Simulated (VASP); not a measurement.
## VASP 6.6.1 run: ZrPbO$_{3}$

INCAR

```
LREAL = .FALSE.
IBRION = -1
EDIFF = 1E-7
LASPH = .TRUE.
ISIF = 2
ISMEAR = -1
NELM = 71
SIGMA = 0.02
NSW = 0
PREC = Accurate
LWAVE = .FALSE.
NBANDS = 30
ENCUT = 520
LCHARG = .FALSE.
GGA = PE
```

KPOINTS

```
KPOINTS created by Atomic Simulation Environment
0
Gamma
6 6 6
0 0 0
```

POSCAR

```
Pb Zr O
 1.0000000000000000
     4.2427218677000003    0.0000000000000000    0.0000000000000000
     0.0000000000000000    4.2427218677000003    0.0000000000000000
     0.0000000000000000    0.0000000000000000    4.2427218677000003
 Pb  Zr  O
   1   1   3
Cartesian
  0.0000000000000000  0.0000000000000000  0.0000000000000000
  2.1213609338500001  2.1213609338500001  2.1213609338500001
  2.1213609338500001  2.1213609338500001  0.0000000000000000
  2.1213609338500001  0.0000000000000000  2.1213609338500001
  0.1820127681243300 -0.6751443308071010 -0.0320325501011350
```

The recommended PBE PAW datasets give the neutral cell 44 valence electrons.

Command

```
mpirun -np 1 vasp_std
```

OSZICAR

```
N       E                     dE             d eps       ncg     rms          rms(c)
DAV:   1     0.866696390688E+03    0.86670E+03   -0.23735E+04  6840   0.174E+03
DAV:   2     0.314272586890E+03   -0.55242E+03   -0.52614E+03  7406   0.543E+02
DAV:   3     0.244139820580E+03   -0.70133E+02   -0.68805E+02  7982   0.188E+02
DAV:   4     0.238214840749E+03   -0.59250E+01   -0.59022E+01 11672   0.454E+01
DAV:   5     0.238051246253E+03   -0.16359E+00   -0.16335E+00  8624   0.621E+00    0.954E+01
DAV:   6     0.266527728100E+03    0.28476E+02   -0.70856E+01  9742   0.813E+01    0.475E+01
DAV:   7     0.268631261371E+03    0.21035E+01   -0.26470E+01  9580   0.433E+01    0.168E+01
DAV:   8     0.269522456987E+03    0.89120E+00   -0.36868E+00  8928   0.136E+01    0.607E+00
DAV:   9     0.269596517279E+03    0.74060E-01   -0.72953E-01 10192   0.643E+00    0.269E+00
DAV:  10     0.269609093278E+03    0.12576E-01   -0.14507E-01 10488   0.381E+00    0.473E-01
DAV:  11     0.269611152403E+03    0.20591E-02   -0.12474E-02 10126   0.107E+00    0.226E-01
DAV:  12     0.269611197551E+03    0.45148E-04   -0.22748E-03 10430   0.410E-01    0.873E-02
DAV:  13     0.269611229592E+03    0.32041E-04   -0.50716E-04 10568   0.254E-01    0.658E-02
DAV:  14     0.269611245015E+03    0.15423E-04   -0.12102E-04 10388   0.108E-01    0.202E-02
DAV:  15     0.269611248446E+03    0.34313E-05   -0.18479E-05  9344   0.474E-02    0.427E-03
DAV:  16     0.269611248173E+03   -0.27337E-06   -0.39993E-06  7532   0.119E-02    0.318E-03
DAV:  17     0.269611248496E+03    0.32342E-06   -0.13807E-07  5708   0.387E-03    0.197E-03
DAV:  18     0.269611248620E+03    0.12349E-06   -0.23158E-07  5968   0.346E-03    0.422E-04
DAV:  19     0.269611248607E+03   -0.13046E-07   -0.23578E-08  4134   0.140E-03
   1 F= 0.26961125E+03 E0= 0.26961198E+03  d E =-.146382E-02
```

It converged. Results: gap between bands v and c on the k mesh -1.37 eV (bands overlap: a metal); least direct gap on the k mesh 0.10 eV; pressure 666.3 GPa; largest force 1367.72 eV/Å. Band v is the last that the valence electrons fill when counted band by band, and c is the next.

Q: Why shouldn't this run be trusted?

A: Overlapping atoms. On sound settings PBE gives a gap of 2.21 eV on its mesh and a pressure of -5.6 GPa for the intended cell.

Cost: the VASP run behind this (5 atoms in its input) needed 4.4 min (wall time) on one MPI rank of Intel Xeon Platinum 8488C. The host was shared with other jobs.
